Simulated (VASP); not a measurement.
# YSb (zincblende type (invented)) (F-43m) in VASP: vibrations by perturbation theory with PBE

Aim: the vibrations by perturbation theory of YSb (zincblende type (invented)) with PBE.

Everything below comes from runs of VASP 6.6.1. Logs are shortened: lines on timing, memory, paths and dates and some standing lists are left out, and cuts for length are marked.

### 1 The cell of the first run

Symmetry: F-43m, No. 216, cubic system. The conventional cell has a = 6.950 Å, b = 6.950 Å, c = 6.950 Å, α = 90.00°, β = 90.00°, γ = 90.00°. Within 4.0 Å of Y (site symmetry -43m) lie 4 Sb at 3.01 Å. Sb (site symmetry -43m) has 4 Y at 3.01 Å within 4.0 Å.

### 2 Vibrations by perturbation theory, PBE

The input, INCAR:

```
  ALGO = Normal
  EDIFF = 1E-8
  ENCUT = 520
  GGA = PE
  IBRION = 8
  ISIF = 2
  ISMEAR = 0
  LASPH = T
  LCHARG = T
  LEPSILON = T
  LREAL = F
  LWAVE = F
  NBANDS = 15
  NELM = 80
  NSW = 1
  PREC = Accurate
  SIGMA = 0.01
```

The input, KPOINTS:

```
k-points
0
Gamma
  6 6 6
```

The input, POSCAR:

```
YSb
1.0
    0.0000000000      3.4747656820      3.4747656820
    3.4747656820      0.0000000000      3.4747656820
    3.4747656820      3.4747656820      0.0000000000
Y Sb
1 1
Direct
    0.0000000000      0.0000000000      0.0000000000
    0.2500000000      0.2500000000      0.2500000000
```

Potentials or basis: VASP PAW PBE potentials, release 64 (Y_sv, Sb).

On the command line:

```
$ cat potpaw_PBE.64/Y_sv/POTCAR potpaw_PBE.64/Sb/POTCAR > POTCAR
$ mpirun -np 1 vasp_std > vasp.out
```

OUTCAR:

```text
EDIFF = 1E-8
   ENCUT = 520
   GGA = PE
   IBRION = 8
   ISIF = 2
   ISMEAR = 0
   LASPH = T
   LEPSILON = T
   LREAL = F
   NELM = 80
   NSW = 1
   PREC = Accurate

 ion  position               nearest neighbor table
   1  0.000  0.000  0.000-   2 3.01   2 3.01   2 3.01   2 3.01
   2  0.250  0.250  0.250-   1 3.01   1 3.01   1 3.01   1 3.01

  LATTYP: Found a face centered cubic cell.
 ALAT       =     6.9495313640

  Lattice vectors:

 A1 = (   0.0000000000,   3.4747656820,   3.4747656820)
 A2 = (   3.4747656820,   0.0000000000,   3.4747656820)
 A3 = (   3.4747656820,   3.4747656820,   0.0000000000)

Analysis of symmetry for initial positions (statically):
=====================================================================
 Subroutine PRICEL returns:
 Original cell was already a primitive cell.

 Routine SETGRP: Setting up the symmetry group for a
 face centered cubic supercell.

 Subroutine GETGRP returns: Found 24 space group operations
 (whereof 24 operations were pure point group operations)
 out of a pool of 48 trial point group operations.

The static configuration has the point symmetry T_d .

Analysis of symmetry for dynamics (positions and initial velocities):
=====================================================================
 Subroutine PRICEL returns:
 Original cell was already a primitive cell.

 Routine SETGRP: Setting up the symmetry group for a
 face centered cubic supercell.

 Subroutine GETGRP returns: Found 24 space group operations
 (whereof 24 operations were pure point group operations)
 out of a pool of 48 trial point group operations.

The dynamic configuration has the point symmetry T_d .

 Subroutine INISYM returns: Found 24 space group operations
 (whereof 24 operations are pure point group operations),
 and found     1 'primitive' translations

----------------------------------------------------------------------------------------

                                     Primitive cell

  volume of cell :      83.9086

  direct lattice vectors                    reciprocal lattice vectors
     0.000000000  3.474765682  3.474765682    -0.143894595  0.143894595  0.143894595
     3.474765682  0.000000000  3.474765682     0.143894595 -0.143894595  0.143894595
     3.474765682  3.474765682  0.000000000     0.143894595  0.143894595 -0.143894595

  length of vectors
     4.914060754  4.914060754  4.914060754     0.249232749  0.249232749  0.249232749

  position of ions in fractional coordinates (direct lattice)
     0.000000000  0.000000000  0.000000000
     0.250000000  0.250000000  0.250000000

  ion indices of the primitive-cell ions
   primitive index   ion index
                 1           1
                 2           2

----------------------------------------------------------------------------------------

 KPOINTS: k-points

Automatic generation of k-mesh.
 Grid dimensions read from file:
 generate k-points for:    6    6    6

 Generating k-lattice:

[... 425 lines left out ...]
 ------------------------------------------------------

 Free energy of the ion-electron system (eV)
  ---------------------------------------------------
  ---------------------------------------------------
  free energy    TOTEN  =        -1.77948388 eV

  energy without entropy =       -1.77948388

------------------------ aborting loop because EDIFF is reached ----------------------------------------

--------------------------------------- Ionic step        2  -------------------------------------------

------------------------ aborting loop because EDIFF is reached ----------------------------------------

--------------------------------------- Ionic step        3  -------------------------------------------

------------------------ aborting loop because EDIFF is reached ----------------------------------------

 PIEZOELECTRIC TENSOR FIELD DIRECTION 3  (e Angst)
 -----------------------------------------------------------------------------
     0.00046 -2.82034  0.00000           ( -0.00002  0.34156  0.00000)
    -2.82034  0.00046  0.00000           (  0.34156 -0.00002  0.00000)
     0.00000  0.00000 -0.00082           (  0.00000  0.00000 -0.00003)

 PIEZOELECTRIC TENSOR FIELD DIRECTION 3  (C/m^2)
 -----------------------------------------------------------------------------
     0.00009 -0.53852  0.00000
    -0.53852  0.00009  0.00000
     0.00000  0.00000 -0.00016

--------------------------------------- Ionic step        4  -------------------------------------------

------------------------ aborting loop because EDIFF is reached ----------------------------------------

[... ionic steps 5 to 6 ...]

--------------------------------------- Ionic step        7  -------------------------------------------

 Free energy of the ion-electron system (eV)
  ---------------------------------------------------
  ---------------------------------------------------
  free energy    TOTEN  =        -0.03051498 eV

  energy without entropy =       -0.03051498

------------------------ aborting loop because EDIFF is reached ----------------------------------------

 INTERNAL STRAIN TENSOR  FOR ION    2  DIRECTION 1   (eV/Angst):
 -----------------------------------------------------------------------------
    -0.00361  0.00000  0.00000
     0.00000  0.00075 -7.92011
     0.00000 -7.92011  0.00075

 MACROSCOPIC STATIC DIELECTRIC TENSOR (including local field effects in DFT)
 ------------------------------------------------------
           7.763178    -0.000000    -0.000000
          -0.000000     7.763178     0.000000
           0.000000     0.000000     7.763178
 ------------------------------------------------------

 PIEZOELECTRIC TENSOR (including local field effects)  for field in x, y, z        (e  Angst)
          XX          YY          ZZ          XY          YZ          ZX
  --------------------------------------------------------------------------------
  x     0.00000    -0.00000    -0.00000     0.00000    -2.82755     0.00000
  y     0.00000    -0.00000     0.00000    -0.00000     0.00000    -2.82755
  z     0.00000     0.00000     0.00000    -2.82755     0.00000     0.00000

 PIEZOELECTRIC TENSOR (including local field effects)  for field in x, y, z        (C/m^2)
          XX          YY          ZZ          XY          YZ          ZX
  --------------------------------------------------------------------------------
  x     0.00000    -0.00000    -0.00000     0.00000    -0.53990     0.00000
  y     0.00000    -0.00000     0.00000    -0.00000     0.00000    -0.53990
  z     0.00000     0.00000     0.00000    -0.53990     0.00000     0.00000

 BORN EFFECTIVE CHARGES (including local field effects) (in |e|, cummulative output)
 ---------------------------------------------------------------------------------
 ion    1
    1     2.71537    -0.00000     0.00000
    2    -0.00000     2.71537     0.00000
    3     0.00000    -0.00000     2.71537
 ion    2
    1    -2.71537     0.00000     0.00000
    2     0.00000    -2.71537     0.00000
    3    -0.00000     0.00000    -2.71537

 INTERNAL STRAIN TENSOR FOR ION    2 for displacements in x,y,z  (eV/Angst):
          X           Y           Z          XY          YZ          ZX
  --------------------------------------------------------------------------------
  x     0.00000     0.00000     0.00000     0.00000    -7.92011     0.00000
  y     0.00000     0.00000     0.00000     0.00000     0.00000    -7.92011
  z     0.00000     0.00000     0.00000    -7.92011     0.00000     0.00000

 SECOND DERIVATIVES (NOT SYMMETRIZED)
 ------------------------------------
               1X          1Y          1Z          2X          2Y          2Z
  1X    -4.975156    0.000000    0.000000    4.975156    0.000000    0.000000
  1Y     0.000000   -4.975156    0.000000    0.000000    4.975156    0.000000
  1Z     0.000000    0.000000   -4.975156    0.000000    0.000000    4.975156
  2X     4.974443    0.000000    0.000000   -4.974443    0.000000    0.000000
  2Y     0.000000    4.974443    0.000000    0.000000   -4.974443    0.000000
  2Z     0.000000    0.000000    4.974443    0.000000    0.000000   -4.974443

 Eigenvectors and eigenvalues of the dynamical matrix
 ----------------------------------------------------

   1 f  =    4.864384 THz    30.563826 2PiTHz  162.258387 cm-1    20.117467 meV
             X         Y         Z           dx          dy          dz
      0.000000  0.000000  0.000000    -0.272331    0.709808   -0.000000
      1.737383  1.737383  1.737383     0.232700   -0.606514   -0.000000
[... 21 lines left out ...]
   6 f/i=    0.000172 THz     0.001081 2PiTHz    0.005741 cm-1     0.000712 meV
             X         Y         Z           dx          dy          dz
      0.000000  0.000000  0.000000     0.633845   -0.140789    0.020684
      1.737383  1.737383  1.737383     0.741793   -0.164767    0.024207

--------------------------------------------------------------------------------------------------------

 MACROSCOPIC STATIC DIELECTRIC TENSOR IONIC CONTRIBUTION
 ------------------------------------------------------
           3.196259    -0.000000    -0.000000
          -0.000000     3.196259     0.000000
          -0.000000     0.000000     3.196259
 ------------------------------------------------------

 ELASTIC MODULI CONTR FROM IONIC RELAXATION (kBar)
 Direction    XX          YY          ZZ          XY          YZ          ZX
 --------------------------------------------------------------------------------
 XX          -0.0000      0.0000      0.0000     -0.0000      0.0000     -0.0000
 YY           0.0000     -0.0000     -0.0000     -0.0000     -0.0000      0.0000
 ZZ           0.0000     -0.0000     -0.0000      0.0000     -0.0000     -0.0000
 XY          -0.0000     -0.0000      0.0000   -236.8502      0.0000     -0.0000
 YZ           0.0000     -0.0000     -0.0000      0.0000   -236.8502      0.0000
 ZX          -0.0000      0.0000     -0.0000     -0.0000      0.0000   -236.8502
 --------------------------------------------------------------------------------

 PIEZOELECTRIC TENSOR IONIC CONTR  for field in x, y, z        (C/m^2)
          XX          YY          ZZ          XY          YZ          ZX
  --------------------------------------------------------------------------------
  x    -0.00000     0.00000     0.00000    -0.00000     0.81871    -0.00000
  y     0.00000    -0.00000     0.00000     0.00000    -0.00000     0.81871
  z     0.00000     0.00000    -0.00000     0.81871    -0.00000     0.00000
```

It took 8.8 min on 1 thread of Intel Xeon 6975P-C (Granite Rapids), shared host; peak memory 0.43 GiB.

What came out:

| Quantity | Value |
| --- | --- |
| Electronic dielectric tensor (diagonal) | 7.76 |
| Born charges (mean of the diagonal) | Y +2.72; Sb -2.72 e |
| Highest phonon frequency at Γ, LO-TO splitting left out | 162 cm⁻¹ |

Phonon frequencies in cm⁻¹ (negative: imaginary):
| q point | frequencies |
| --- | --- |
| (0.000, 0.000, 0.000) | 0 0 0 162 162 162 |

Electronic dielectric tensor:
```
7.76 0.00 0.00
0.00 7.76 0.00
0.00 0.00 7.76
```

Born effective charge tensors (e):
atom 1, Y
```
2.72 0.00 0.00
0.00 2.72 0.00
0.00 0.00 2.72
```
atom 2, Sb
```
-2.72  0.00  0.00
 0.00 -2.72  0.00
 0.00  0.00 -2.72
```

Caveat: spin-orbit coupling is left out, which moves the levels of the heavy elements.
